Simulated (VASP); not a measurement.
Here is a VASP 6.6.1 calculation.

Contents of INCAR:

```
ALGO = Normal ; EDIFF = 1E-6
ENCUT = 400 ; GGA = PE
ISIF = 2 ; ISMEAR = 0
ISYM = 0 ; LASPH = T
LCHARG = F ; LREAL = F
LWAVE = F ; NELM = 80
PREC = Accurate ; SIGMA = 0.01
```

The input KPOINTS:

```
k-points
0
Gamma
  1 1 1
```

File POSCAR:

```
H6C3O                                   
1.0
   14.5400302121      0.0000000000      0.0000000000
    0.0000000000     15.0400302121      0.0000000000
    0.0000000000      0.0000000000     15.5400302121
  C               O               H             
     3     1     6
Selective dynamics
Direct
     0.5207390532999980    0.5036083180999995    0.5799292641000022   F   F   F
     0.5250961847643876    0.5360809906467936    0.4878240960142607   T   T   T
     0.4661044188896558    0.4867785329015653    0.4233047524707906   T   T   T
     0.5737511905390182    0.5989321543333479    0.4666183344468344   T   T   T
     0.5412308802325381    0.4331739424525299    0.5831609464980246   T   T   T
     0.5656876740000394    0.5435436301322499    0.6212570461231652   T   T   T
     0.4494598110892772    0.5070140494368180    0.6037235202604840   T   T   T
     0.3932881703048973    0.4897134303694075    0.4426592206581373   T   T   T
     0.4744129106074506    0.5155602749362244    0.3589606414389351   T   T   T
     0.4849928571597731    0.4158615729103861    0.4220957073149085   T   T   T
```

Potentials or basis: VASP PAW PBE potentials, release 64 (C, O, H).

Launch:

```sh
$ cat potpaw_PBE.64/C/POTCAR potpaw_PBE.64/O/POTCAR potpaw_PBE.64/H/POTCAR > POTCAR
$ mpirun -np 4 vasp_gam > vasp.out
```

(1) Predict the largest force.

(2) Estimate the gap between the frontier levels.

Results:

(1) 0.024 eV/Å.

(2) 3.93 eV.

Caveat: the standard files for N, O and F lose accuracy on very short bonds.

The PBE single point behind this (10 atoms in its input) took 28 s of wall time on 4 MPI ranks of AMD EPYC 9R45 (Zen 5). The host was shared with other jobs.
